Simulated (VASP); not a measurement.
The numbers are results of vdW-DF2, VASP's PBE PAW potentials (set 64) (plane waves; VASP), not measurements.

VASP input:

KPOINTS:
```
Regular mesh
0
gamma
 8 8 8
```

INCAR:
```
SYSTEM = Ni3Al
PREC = Accurate
ENCUT = 520
EDIFF = 1E-6
NELM = 100
ALGO = Normal
LREAL = .FALSE.
LASPH = .TRUE.
ISMEAR = 1
SIGMA = 0.1
GGA = ML
ZAB_VDW = -1.8867
LUSE_VDW = .TRUE.
AGGAC = 0.0
LMAXMIX = 4
ISPIN = 2
MAGMOM = 0.0 0.5 0.5 0.5
LORBIT = 10
LWAVE = .FALSE.
LCHARG = .FALSE.
IBRION = 2
ISIF = 3
NSW = 60
EDIFFG = -0.02
```

File POSCAR:
```
Ni3Al
1
    3.5202801057    -0.0000000000     0.0000000000
   -0.0000000000     3.5202801057    -0.0000000000
   -0.0000000000    -0.0000000000     3.5202801057
Al Ni
1 3
Direct
  0.0000000000   0.0000000000   0.0000000000
  0.0000000000   0.5000000000   0.5000000000
  0.5000000000   0.0000000000   0.5000000000
  0.5000000000   0.5000000000   0.0000000000
```

POTCAR, in this order: Al Ni (PBE.64 set). Program: vasp_std.

The run wrote:

File OSZICAR:
```
       N       E                     dE             d eps       ncg     rms          rms(c)
DAV:   1     0.203063285447E+03    0.20306E+03   -0.14603E+04  2964   0.201E+03
DAV:   2    -0.292857090706E+01   -0.20599E+03   -0.19787E+03  2940   0.355E+02
DAV:   3    -0.125892016304E+02   -0.96606E+01   -0.90020E+01  3229   0.106E+02
DAV:   4    -0.127613112532E+02   -0.17211E+00   -0.17154E+00  3497   0.126E+01
DAV:   5    -0.127669423982E+02   -0.56311E-02   -0.56272E-02  3622   0.210E+00    0.179E+01
DAV:   6    -0.134517554678E+02   -0.68481E+00   -0.49746E+01  3301   0.120E+02    0.180E+01
DAV:   7    -0.956028294791E+01    0.38915E+01   -0.15387E+01  3281   0.658E+01    0.263E+00
DAV:   8    -0.952616060762E+01    0.34122E-01   -0.33959E-01  3110   0.485E+00    0.148E+00
DAV:   9    -0.950700847598E+01    0.19152E-01   -0.38600E-02  3990   0.295E+00    0.615E-01
DAV:  10    -0.950708965011E+01   -0.81174E-04   -0.21199E-03  3854   0.559E-01    0.291E-01
DAV:  11    -0.950749350721E+01   -0.40386E-03   -0.21709E-03  3702   0.754E-01    0.734E-02
DAV:  12    -0.950751936887E+01   -0.25862E-04   -0.24705E-04  3322   0.229E-01    0.396E-02
DAV:  13    -0.950752168665E+01   -0.23178E-05   -0.18467E-05  3811   0.614E-02    0.160E-02
DAV:  14    -0.950752555461E+01   -0.38680E-05   -0.39178E-06  2758   0.289E-02    0.426E-03
DAV:  15    -0.950752614386E+01   -0.58925E-06   -0.78458E-07  1675   0.132E-02
   1 F= -.95075261E+01 E0= -.95070677E+01  d E =-.950753E+01  mag=     0.6530
       N       E                     dE             d eps       ncg     rms          rms(c)
DAV:   1    -0.315018568124E+02   -0.21994E+02   -0.24205E+02  2945   0.269E+02    0.418E+01
DAV:   2    -0.259995813049E+02    0.55023E+01   -0.22774E+02  3486   0.226E+02    0.294E+01
DAV:   3    -0.105351141522E+02    0.15464E+02   -0.86456E+01  3312   0.144E+02    0.122E+01
DAV:   4    -0.100172070211E+02    0.51791E+00   -0.25765E+00  3131   0.214E+01    0.874E+00
DAV:   5    -0.967462614922E+01    0.34258E+00   -0.17210E-01  3769   0.444E+00    0.295E+00
DAV:   6    -0.961558420421E+01    0.59042E-01   -0.13194E-01  3650   0.516E+00    0.780E-01
DAV:   7    -0.962246933791E+01   -0.68851E-02   -0.13770E-02  3728   0.132E+00    0.665E-01
DAV:   8    -0.961961974204E+01    0.28496E-02   -0.12747E-02  3587   0.163E+00    0.158E-01
DAV:   9    -0.961987507807E+01   -0.25534E-03   -0.17662E-03  3478   0.777E-01    0.110E-01
DAV:  10    -0.961995715863E+01   -0.82081E-04   -0.11309E-04  3400   0.189E-01    0.702E-02
DAV:  11    -0.961994874606E+01    0.84126E-05   -0.11900E-04  3673   0.150E-01    0.159E-02
DAV:  12    -0.961994917743E+01   -0.43137E-06   -0.22370E-05  3312   0.655E-02    0.828E-03
DAV:  13    -0.961994834987E+01    0.82755E-06   -0.15479E-06  1682   0.194E-02
   2 F= -.96199483E+01 E0= -.96193276E+01  d E =-.112422E+00  mag=    -0.7668
       N       E                     dE             d eps       ncg     rms          rms(c)
DAV:   1    -0.146361272843E+02   -0.50162E+01   -0.47775E+01  2990   0.102E+02    0.197E+01
DAV:   2    -0.161183940136E+02   -0.14823E+01   -0.73633E+01  3264   0.143E+02    0.217E+01
DAV:   3    -0.980144839521E+01    0.63169E+01   -0.22842E+01  3249   0.777E+01    0.310E+00
DAV:   4    -0.979686806607E+01    0.45803E-02   -0.54454E-01  2973   0.581E+00    0.237E+00
DAV:   5    -0.975595493299E+01    0.40913E-01   -0.62670E-02  4041   0.321E+00    0.702E-01
DAV:   6    -0.975498816765E+01    0.96677E-03   -0.55882E-03  3034   0.770E-01    0.376E-01
DAV:   7    -0.975493429238E+01    0.53875E-04   -0.29472E-04  3862   0.208E-01    0.216E-01
DAV:   8    -0.975505191720E+01   -0.11762E-03   -0.29561E-04  3651   0.226E-01    0.495E-02
DAV:   9    -0.975504050390E+01    0.11413E-04   -0.43185E-05  3673   0.912E-02    0.206E-02
DAV:  10    -0.975503629810E+01    0.42058E-05   -0.51691E-06  3005   0.297E-02    0.554E-03
DAV:  11    -0.975503585042E+01    0.44768E-06   -0.69985E-07  1515   0.118E-02
   3 F= -.97550359E+01 E0= -.97544231E+01  d E =-.247510E+00  mag=    -0.7359
```

### OUTCAR
```
------------------------ aborting loop because EDIFF is reached ----------------------------------------
  FORCE on cell =-STRESS in cart. coord.  units (eV):
  Direction    XX          YY          ZZ          XY          YZ          ZX
  --------------------------------------------------------------------------------------
  Total       -0.0246859     -0.0246859     -0.0246859      0.0000000     -0.0000000      0.0000000
  in kB       -0.8195513     -0.8195513     -0.8195513      0.0000000     -0.0000000      0.0000000
  external PRESSURE =      -0.8195513 kB  Pullay stress =       0.0000000 kB
  volume of cell :       48.26
      direct lattice vectors                 reciprocal lattice vectors
     3.640779666  0.000000000  0.000000000     0.274666443 -0.000000000  0.000000000
     0.000000000  3.640779666  0.000000000    -0.000000000  0.274666443  0.000000000
    -0.000000000 -0.000000000  3.640779666    -0.000000000 -0.000000000  0.274666443
 POSITION                                       TOTAL-FORCE (eV/Angst)
 -----------------------------------------------------------------------------------
      0.00000      0.00000      0.00000        -0.000000      0.000000      0.000000
     -0.00000      1.82039      1.82039         0.000000     -0.000000      0.000000
      1.82039      0.00000      1.82039        -0.000000     -0.000000      0.000000
      1.82039      1.82039      0.00000         0.000000      0.000000      0.000000
 -----------------------------------------------------------------------------------
    total drift:                                0.000000      0.000000      0.000000
  FREE ENERGIE OF THE ION-ELECTRON SYSTEM (eV)
  ---------------------------------------------------
  free  energy   TOTEN  =        -9.7550358504 eV

  energy  without entropy=       -9.7531975965  energy(sigma->0) =       -9.75442310

 total charge

# of ion       s       p       d       tot
------------------------------------------
    1        0.396   0.361   0.000   0.757
    2        0.469   0.445   8.415   9.329
    3        0.469   0.445   8.415   9.329
    4        0.469   0.445   8.415   9.329
--------------------------------------------------
tot          1.803   1.697  25.244  28.744

 magnetization (x)

# of ion       s       p       d       tot
------------------------------------------
    1       -0.000   0.007   0.000   0.007
    2        0.002   0.008  -0.274  -0.264
    3        0.002   0.008  -0.274  -0.264
    4        0.002   0.008  -0.274  -0.264
--------------------------------------------------
tot          0.007   0.031  -0.823  -0.784

 reached required accuracy - stopping structural energy minimisation
```
(Selected blocks of OUTCAR.)

### CONTCAR
```
Ni3Al
   1.00000000000000
     3.6407796658824436    0.0000000000000000    0.0000000000000000
     0.0000000000000000    3.6407796658824436    0.0000000000000000
    -0.0000000000000000   -0.0000000000000000    3.6407796658824436
  Al              Ni
     1     3
Direct
     0.0000000000000000    0.0000000000000000    0.0000000000000000
     0.0000000000000000    0.5000000000000000    0.5000000000000000
     0.5000000000000000    0.0000000000000000    0.5000000000000000
     0.5000000000000000    0.5000000000000000    0.0000000000000000
```

Energy and stress use the plane-wave basis of the starting cell.

The compound is Ni3Al in the L1_2 structure. This run relaxes it. Symmetry was kept, so distortions that lower it aren't found. The starting cell is strongly compressed for this functional (pressure about 18.9 GPa), and the volume grows from 43.62 to 48.26 Å^3.
